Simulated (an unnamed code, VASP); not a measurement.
# WS2: VASP beside the unnamed code, part 2 of 2

Aim: how closely do two programs agree when they are given the same cell, functional and k mesh? The cell is taken from a series of runs on this material, whose earlier steps may have relaxed, scaled, displaced or heated it; both programs get it as it stands.

VASP 6.6.1 and the unnamed code.

So far: The structure; VASP: zone-centre phonons, PBEsol.

### 3. The unnamed code: zone-centre phonons, PBEsol

Level of this step: the unnamed code beside VASP: Kohn-Sham DFT, plane waves, PBEsol (unnamed code).

The unnamed code runs on its PAW soft_1 files.

The same cell, functional, mesh and smearing now go to the unnamed code, which takes its cutoff from its data sets.

Contents of input.yaml:

```yaml
crystal:
  lattice:
    - [3.1452997703, 0.0, 0.0]
    - [-1.5726498852, 2.7239095036, 0.0]
    - [0.0, 0.0, 29.504]
  atoms:
    - { symbol: W, position: [0.0, 0.0, 0.3389370933] }
    - { symbol: S, position: [0.3333333333, 0.6666666667, 0.392828632] }
    - { symbol: S, position: [0.6666666667, 0.3333333333, 0.2850455545] }
  periodic: [true, true, false]
kpoints:
  mp_grid: { grid: [18, 18, 1] }
hamiltonian:
  xc: pbesol
  pseudopotentials: { kind: paw, paw: { folder: soft_1 }, xc_functional: pbe }
scf:
  occupations: { method: methfessel_paxton, width: 0.2 }
output:
  eigenvalues: true
phonons:
  method: dfpt
```

Launch:

```bash
$ dft run input.yaml --threads 4 --pin off --max-ram 16384MiB --backend cpu --events-out ev --progress --plain --runs-dir out
```

Numbers of over 12 decimals in the logs are rounded to 6 here.

Output:

```text
Warning: crystal.symmetry: narrowed to the stabiliser of the run's FFT grids — unitary ops 12 → 6. A phonons.method: dfpt run fills in the rows of the dynamical matrix that it does not solve by its symmetry operations, which is exact only for operations that map its FFT grids onto themselves: filled in by any other, the frequencies could depend on the order in which like atoms are typed, or, by more than the grids' own error, on where the crystal sits among the grids' points. Excluded: 6 operations. The run can therefore solve more perturbations, solve them on more k-points, or both, and cost more. [rest of the remark cut]
Engine: dft, aarch64-unknown-linux-gnu
Pseudopotentials: kind: paw
Pseudopotential: W, paw, valence charge 14, recommended cutoff 420 eV (normal), soft_1/W.paw
Pseudopotential: S, paw, valence charge 6, recommended cutoff 420 eV (normal), soft_1/S.paw
Functional definition: PBEsol
  exchange = pbesol_x
  correlation = pbesol_c
Crystal: 3 atoms, lattice volume = 252.776 Å³
Basis set: ecut = 420 eV, 4923 PW (Γ), exchange–correlation on 48×48×400 points (8 copies of the dense FFT grid, shifted against one another)
Bands: 17, of which v1, the nominal top of the filled ones, is band 13 counted from 1 (12 counted from 0)
Symmetry: 12 space group operations
k-points: 91 of 324 (irreducible under 2 space group operations, time reversal used)
Non-local potential: W, projectors of the file, l = 0: 3, l = 1: 2, l = 2: 2, l = 3: 1
Non-local potential: S, projectors of the file, l = 0: 2, l = 1: 2, l = 2: 1
PAW form: soft (Blöchl's): semilocal exchange-correlation on the pseudo side does not see the compensation charge
PAW frozen core: W, regenerated for the run's functional, and the local potential with it (the file was generated under x = pbe(κ = 0.804, μ = 0.219515), c = pbe(β = 0.066725))
PAW frozen core: S, regenerated for the run's functional, and the local potential with it (the file was generated under x = pbe(κ = 0.804, μ = 0.219515), c = pbe(β = 0.066725))
PAW one-centre angular grid: W, 590 points (default); XC on 64 Gauss nodes
PAW one-centre angular grid: S, 110 points (default); XC on 64 Gauss nodes
Initial density: superposition of atomic densities (neutral atoms: chi_scale 0, normalization atom)
Initial wavefunctions: pseudopotential atomic-orbital guess
Functional: x = pbesol(κ = 0.804, μ = 0.123457), c = pbesol(β = 0.046)
SCF iter   1: F=—  HF=-12029.580293 eV  |F-HF|=—  |Δ(HF+E_count)|=         —  Δρ=2.03e-2  dr2=1.22e0  ethr=3.10e-3  ⟨swp⟩=16.8  Hψ=17268  notcnv=0
preconditioner: auto → LDOS  [insulator: Δε(μ)=0.177 eV  Ē_g=8.916 eV  σ=0.200 eV  W_gap=0.57  n_scr=16 (ndim 8)  ℏωp=9.9 eV  f_vac=0.755  D(μ)=0.93/eV (n_scr^D=6)  ε∞_Penn≈2.2  β→1.0]
SCF iter   2: F=—  HF=-12029.368786 eV  |F-HF|=—  |Δ(HF+E_count)|=   2.12e-1  S|Δr|=    0.00e0  Δρ=1.14e-2  dr2=6.57e-1  ethr=3.10e-3  ⟨swp⟩=4.9  Hψ=5676  notcnv=0
SCF iter   3: F=—  HF=-12029.160967 eV  |F-HF|=—  |Δ(HF+E_count)|=   2.08e-1  S|Δr|=    0.00e0  Δρ=2.01e-3  dr2=1.57e-2  ethr=2.53e-3  ⟨swp⟩=3.5  Hψ=3948  notcnv=0
SCF iter   4: F=—  HF=-12029.159544 eV  |F-HF|=—  |Δ(HF+E_count)|=   1.42e-3  S|Δr|=    0.00e0  Δρ=7.00e-4  dr2=1.60e-3  ethr=6.03e-5  ⟨swp⟩=3.4  Hψ=3823  notcnv=0
SCF iter   5: F=—  HF=-12029.159154 eV  |F-HF|=—  |Δ(HF+E_count)|=   3.90e-4  S|Δr|=    0.00e0  Δρ=1.71e-4  dr2=3.35e-5  ethr=6.15e-6  ⟨swp⟩=3.7  Hψ=3654  notcnv=0
SCF iter   6: F=—  HF=-12029.159178 eV  |F-HF|=—  |Δ(HF+E_count)|=   2.39e-5  S|Δr|=    0.00e0  Δρ=2.84e-5  dr2=2.81e-6  ethr=1.29e-7  ⟨swp⟩=3.7  Hψ=3836  notcnv=0
SCF iter   7: F=—  HF=-12029.159064 eV  |F-HF|=—  |Δ(HF+E_count)|=   1.13e-4  S|Δr|=    0.00e0  Δρ=6.76e-6  dr2=8.77e-8  ethr=1.08e-8  ⟨swp⟩=3.7  Hψ=3351  notcnv=0
SCF iter   8: F=—  HF=-12029.159065 eV  |F-HF|=—  |Δ(HF+E_count)|=   1.69e-7  S|Δr|=    0.00e0  Δρ=1.47e-6  dr2=4.79e-9  ethr=3.37e-10  ⟨swp⟩=3.3  Hψ=3526  notcnv=0
SCF iter   9: F=—  HF=-12029.159065 eV  |F-HF|=—  |Δ(HF+E_count)|=   8.99e-9  S|Δr|=    0.00e0  Δρ=5.66e-7  dr2=5.88e-10  ethr=1.84e-11  ⟨swp⟩=3.7  Hψ=3893  notcnv=0
SCF iter  10: F=—  HF=-12029.159065 eV  |F-HF|=—  |Δ(HF+E_count)|=  4.67e-10  S|Δr|=    0.00e0  Δρ=1.27e-7  dr2=3.12e-11  ethr=2.26e-12  ⟨swp⟩=3.7  Hψ=3715  notcnv=0
SCF iter  11: F=-12029.159065 eV  HF=-12029.159065 eV  |F-HF|=7.28e-12  |Δ(HF+E_count)|=  4.37e-11  S|Δr|=    0.00e0  Δρ=8.35e-9  dr2=1.74e-13  ethr=1.00e-12  ⟨swp⟩=15.9  Hψ=13864  notcnv=0
SCF 1 converged in 11 iterations: F = -12029.159065 eV  dr2 = 1.74e-13
  greatest PAW one-centre occupation: 0.999 electrons in one spin orbital (limit 2), on the W atom at site 0 (counted from 0), in its partial waves of l = 0
DFPT response loops at Γ: preconditioner auto → none (partly filled bands, converged f_vac=0.761); β = 0.50; Broyden in place of MSR1
SCF converged after 11 iterations
Stability not checked: this state was not tested for a lower state beside it, because cold or Methfessel-Paxton smearing, or corrected tetrahedra, fill the levels in a way that the test cannot read (fill_not_monotonic; see scf.lower_state_search)
Free energy (F): -12029.159065 eV
Harris-Foulkes:  -12029.159065 eV  (|F-HF|=7.28e-12)
Internal energy: -12029.162084 eV  (E = F + TS)
E sigma→0 (E₀):  -12029.159819 eV
Entropy (-TS):   0.003020 eV (1.007 meV/atom)
Fermi energy:    -4.888024 eV
Step filling:    the computed levels leave a gap of 0.0070 eV = 0.0 smearing widths at the electron count; against every level under it full and every level over it empty, smearing changes F+E_penalty+E_count by +0.582 meV and its σ→0 estimate by -0.173 meV
--- Per-component energies (eV) ---
  E_band       = -623.908068
  E_kinetic    = 634.404448
  E_local      = -43856.252633  (includes V_loc(G=0)·N_el)
  E_nonlocal   = 46.946364
  E_hartree    = 21565.584057
  E_xc         = -442.162808
  E_vxc        = -396.598279  (∫ρ·V_xc dr)
  E_paw        = -9635.721150  (= ΣΔE_a)
  E_vpaw       = -183.576277  (= ΣTr[D̂ρ^β])
  E_aug_tail   = 0.000156  (compensation charges beyond the density's cutoff)
  E_ewald      = 19657.693726
  E_core_change = 0.345757  (= ΣΔE_core)
  E_smearing   = 0.003020  (= −TS)
  E_closure    = 0.000000  (closes the sum)
  Σ components = -12029.159065   (vs F -12029.159065, Δ=0.00e0)
--- Band table (eV; the first three rows and the last of 91) ---
  k-point 0: bands = [... 9 lower, -8.2893, -5.9975, -5.6835, -5.6835, -5.2435, -5.2435, -1.3841, -1.3841]
  k-point 1: bands = [... 9 lower, -8.0586, -6.2536, -6.0143, -5.9159, -5.0053, -4.9187, -1.5760, -1.4082]
  k-point 2: bands = [... 9 lower, -7.7866, -7.0456, -6.4513, -5.9838, -4.7734, -4.5001, -1.9564, -1.4503]
  k-point 90: bands = [... 9 lower, -9.4931, -9.3849, -8.2914, -5.0989, -4.5523, -2.5476, -2.3669, -0.1923]
--- Phonons (Γ-DFPT): 6 representative perturbations + reference, on 91 of 324 k-points (Σ response iterations 31) ---
  ASR residual: 2.138e-5 → 0.000e0 eV/Å²; symmetrization residual: 2.078e-5 eV/Å²
  The last average, over the group as it would stand without the narrowing to the FFT grids, took up to 2.696e-6 eV/Å² of the zone centre's force constants
  ASR residual per site (eV/Å²): 6.27e-6 1.25e-5 2.14e-5
  Γ frequencies (cm⁻¹): 0.00 0.00 0.00 225.84 225.84 276.00 276.00 371.30 383.39
  non-analytic LO–TO correction: not included (Born effective charges unavailable; polar crystals: no LO–TO splitting at Γ)
```

It took 83 s on 4 threads of Arm Neoverse V1, shared host; peak memory 1.5 GiB.

The column dr2 measures how far the density is from self-consistency, as an energy; F and HF (Harris–Foulkes) agree once it is small.

### 4. Side by side

Known differences besides the potentials themselves: the unnamed code cuts the interaction across the vacuum, VASP repeats the sheet without a dipole correction; the data sets hold 26 valence electrons in the unnamed code (on its PAW soft_1 files) and 18 in VASP; the cutoff is 420 eV in the unnamed code and 600 eV in VASP; the unnamed code makes its cores anew for this functional, VASP keeps those of its PBE data sets. Total energies have different zeros and are not compared.

Both answers:

| quantity | unnamed code | VASP | difference |
| --- | --- | --- | --- |
| optical mode 1 to 2 (cm⁻¹) | 225.8 | 229.0 | -1.38 % |
| optical mode 3 to 4 (cm⁻¹) | 276.0 | 278.0 | -0.71 % |
| optical mode 5 (cm⁻¹) | 371.3 | 375.7 | -1.17 % |
| optical mode 6 (cm⁻¹) | 383.4 | 385.3 | -0.51 % |

Modes are paired by rising frequency, not by their patterns, so a pair may set unlike modes beside each other; they are those without the splitting of longitudinal modes. Where the cell holds vacuum, a pressure given here is an average over it and none of the material.

### 5. What came out

| Property | Result |
| --- | --- |
| r.m.s. difference of the optical zone-centre modes, each program's sorted by frequency (zone-centre phonons, PBEsol) | 2.9 cm⁻¹ |
| difference in optical mode 1 to 2 (zone-centre phonons, PBEsol) | -1.4 % |

**Reading.** The r.m.s. difference of the optical zone-centre modes, each program's sorted by frequency is 2.9 cm⁻¹ (zone-centre phonons, PBEsol). The data sets hold unlike numbers of valence electrons (26 in the unnamed code and 18 in VASP), so part of the differences may come from the potentials. Among the rows given in per cent, the largest difference of the zone-centre phonons, PBEsol pair is in optical mode 1 to 2, -1.4 %. Such differences can come from data sets, numerical settings and the points named under the comparisons, not from the functional's error against experiment.

[Lines on the potential files, build, host, timing and source positions are cut from VASP's logs without a mark.]

[Logs are printed without paths, hosts, clocks, repeated set-up lines and the standing remarks that a program may print on its own settings, such as how far it seeks lower states.]

[Hosts, paths, dates, database ids (printed as entryN), source tags and the programs' standing remarks are cut or masked in the printed files.]

[VASP runs that did not converge can be left out without a line of their own.]
